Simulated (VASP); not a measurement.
Here is the system:

```
CELL_PARAMETERS angstrom
      1.52000    -4.80642     0.00000
      1.52000     4.80642     0.00000
      0.00000     0.00000     4.01495
ATOMIC_POSITIONS crystal
  Cl 0.42297 0.63343 0.58987
  Cl 0.56418 0.36436 0.40011
  Cl 0.91942 0.12273 0.90958
  Cl 0.09343 0.87949 0.10044
```

Calculation: PBE GGA, VASP's PBE PAW potentials (set 64) (plane waves; VASP). Run with 300 eV cut-off, 5×5×4 Γ-centred mesh, Fermi-Dirac smearing of 0.10 eV, potentials Cl.

At this cut-off the stress carries a Pulay error, which pulls relaxed volumes low.

### Question
Give the force on each atom (eV/Å).

### Answer

| atom | Fx | Fy | Fz |
|---|---|---|---|
| Cl1 | 0.982 | 4.962 | -6.817 |
| Cl2 | -1.777 | -4.321 | 6.241 |
| Cl3 | -0.061 | 5.023 | 6.910 |
| Cl4 | 0.856 | -5.665 | -6.334 |

### Question
Give the stress tensor in GPa (positive for a compressed cell).

### Answer

```
111.60    5.18   -2.26
  5.18   61.83    1.15
 -2.26    1.15   74.57
```
The pressure is its mean diagonal, 82.67 GPa.

The structure was generated: Cl2 was put into an ordered model structure, which need not be its known phase. The cell was not relaxed at this level, atoms are displaced from their ideal sites. The k-mesh is coarse (spacing up to 0.43 per Å, 2π included), so the numbers may not be converged in it.
